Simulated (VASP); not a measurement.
**Si37PO30 (an interface model): single point with PBE**

Si37PO30 (an interface model):

```
CELL_PARAMETERS angstrom
7.68000 0.00004 0.00685
0.00004 7.67959 -0.07898
0.01731 -3.86552 19.48919
ATOMIC_POSITIONS crystal
P 0.50293 0.65230 0.79154
Si 0.32791 0.23773 0.02510
Si 0.17093 0.76591 0.01972
Si 0.72913 0.24277 0.00579
Si 0.78569 0.71785 0.00811
Si 0.25094 0.51329 0.93864
Si 0.24659 0.02361 0.92735
Si 0.74874 0.44894 0.93219
Si 0.76505 0.95349 0.94051
Si 0.49848 0.44770 0.86536
Si 0.50710 0.92813 0.86948
Si 0.00180 0.43528 0.86525
Si 0.99543 0.96281 0.85834
Si 0.49241 0.15285 0.80110
Si 0.00509 0.66210 0.79928
Si 0.98920 0.16248 0.78522
Si 0.76049 0.62775 0.72517
Si 0.72885 0.11677 0.72264
Si 0.24541 0.60861 0.72472
Si 0.25460 0.12129 0.72408
Si 0.74652 0.82973 0.64804
Si 0.74621 0.33894 0.65918
Si 0.24790 0.83113 0.66048
Si 0.25204 0.32522 0.64750
Si 0.01256 0.83990 0.58649
Si 0.98503 0.25049 0.58649
Si 0.48247 0.75095 0.58564
Si 0.51387 0.34260 0.58402
Si 0.01885 0.29156 0.12251
Si 0.48686 0.79970 0.12163
Si 0.24761 0.59565 0.21083
Si 0.74813 0.09344 0.20780
Si 0.49913 0.39030 0.29718
Si 0.99797 0.89371 0.29751
Si 0.74860 0.68811 0.38534
Si 0.24824 0.18926 0.38542
Si 0.99936 0.48582 0.47331
Si 0.49798 0.98664 0.47291
O 0.27598 0.43316 0.01097
O 0.12823 0.92321 0.97956
O 0.08436 0.48197 0.16927
O 0.90858 0.16393 0.16462
O 0.58801 0.97540 0.16543
O 0.41033 0.66309 0.16803
O 0.34262 0.46467 0.25490
O 0.15413 0.77522 0.25435
O 0.84486 0.96515 0.25265
O 0.65102 0.27064 0.25155
O 0.59656 0.56708 0.34112
O 0.40466 0.25892 0.34162
O 0.09251 0.07224 0.34177
O 0.90218 0.76272 0.34171
O 0.84121 0.55007 0.42839
O 0.65434 0.87148 0.42791
O 0.33853 0.04979 0.42836
O 0.15775 0.37483 0.42801
O 0.20352 0.20359 0.08911
O 0.88308 0.32050 0.06221
O 0.63174 0.70822 0.06533
O 0.31471 0.84385 0.07935
O 0.53653 0.24071 0.04578
O 0.97610 0.72837 0.04988
O 0.06318 0.67323 0.52213
O 0.93577 0.34960 0.52211
O 0.99984 0.03020 0.55801
O 0.56576 0.17480 0.52018
O 0.43204 0.85478 0.52291
O 0.49557 0.53145 0.55494
```

The cell was built by a generator and needn't be a form met in nature.

```json
{
  "Program": "VASP 6.6.1",
  "Task": "single point",
  "Functional": "PBE",
  "Potentials or basis": "VASP PAW PBE potentials, release 64 (P, Si, O)",
  "Cutoff": "400 eV",
  "k mesh": "2 × 2 × 1",
  "Occupations": "gaussian, width 0.02 eV",
  "Spin": "no spin polarisation"
}
```

```json
{
  "Largest force": "0.866 eV/Å",
  "Band gap on the k mesh": "0.69 eV, direct"
}
```

Forces in eV/Å, atoms in the order of the input:
```
P    0.022 -0.004  0.154
Si   0.087 -0.114  0.724
Si   0.149  0.014  0.623
Si  -0.075  0.082  0.530
Si  -0.139 -0.086  0.519
Si  -0.264  0.148  0.187
Si  -0.313 -0.223 -0.055
Si   0.134  0.184 -0.063
Si   0.150 -0.194 -0.100
Si   0.115  0.070  0.013
Si   0.054 -0.138  0.101
Si   0.007 -0.099 -0.047
Si   0.010  0.039 -0.019
Si  -0.038  0.072 -0.400
Si   0.038  0.023  0.430
Si   0.002  0.003  0.005
Si  -0.046 -0.075 -0.104
Si   0.075 -0.007  0.037
Si   0.005  0.029 -0.115
Si  -0.056  0.005  0.039
Si  -0.218  0.130  0.054
Si  -0.206 -0.103  0.024
Si   0.217  0.101  0.047
Si   0.225 -0.124  0.059
Si   0.110 -0.259 -0.482
Si  -0.107  0.248 -0.472
Si  -0.081  0.034 -0.502
Si   0.075 -0.050 -0.502
Si  -0.046 -0.018  0.845
Si   0.025  0.016  0.775
Si   0.025  0.030  0.409
Si  -0.020 -0.003  0.406
Si   0.007  0.002 -0.006
Si  -0.001  0.005 -0.008
Si  -0.012 -0.001 -0.418
Si   0.009 -0.013 -0.420
Si  -0.005 -0.001 -0.866
Si  -0.001 -0.011 -0.800
O    0.048  0.110 -0.462
O    0.055  0.270 -0.300
O   -0.089 -0.160 -0.310
O    0.134  0.151 -0.321
O   -0.105 -0.128 -0.289
O    0.082  0.114 -0.284
O   -0.037  0.046 -0.100
O    0.030 -0.055 -0.097
O   -0.027  0.053 -0.099
O    0.034 -0.052 -0.099
O    0.058  0.036  0.105
O   -0.057 -0.034  0.104
O    0.053  0.039  0.106
O   -0.054 -0.037  0.107
O    0.155 -0.111  0.320
O   -0.138  0.105  0.304
O    0.135 -0.098  0.303
O   -0.155  0.113  0.318
O    0.261 -0.011 -0.529
O   -0.363 -0.022 -0.666
O    0.277 -0.017 -0.511
O   -0.241 -0.020 -0.450
O    0.070 -0.008 -0.275
O   -0.042 -0.017 -0.284
O   -0.016  0.334  0.575
O    0.012 -0.324  0.579
O    0.005 -0.001  0.336
O    0.004  0.266  0.531
O    0.000 -0.257  0.535
O    0.002  0.007  0.251
```

Levels at points of the mesh, in eV from the valence-band top:
```csv
k point,band 163,band 164,band 165,band 166,band 167,band 168,band 169,band 170
"(0.00, 0.00, 0.00)",-0.81,-0.48,-0.15,0.00,0.69,0.90,1.19,1.37
"(0.50, 0.00, 0.00)",-0.98,-0.77,-0.51,-0.13,0.97,1.44,1.69,1.74
"(0.00, 0.50, 0.00)",-0.87,-0.83,-0.27,-0.07,0.99,1.44,1.66,1.73
"(0.50, 0.50, 0.00)",-1.14,-0.99,-0.94,-0.87,1.54,1.66,1.90,2.07
```

It took 24 min on 1 thread of AMD EPYC 9R45 (Zen 5), with other jobs on the host, peak memory 0.94 GiB.

Caveat: the cell is charged against a uniform background, so pressure and absolute levels hang on convention. PBE gaps usually lie below the measured ones, often by a third to a half.
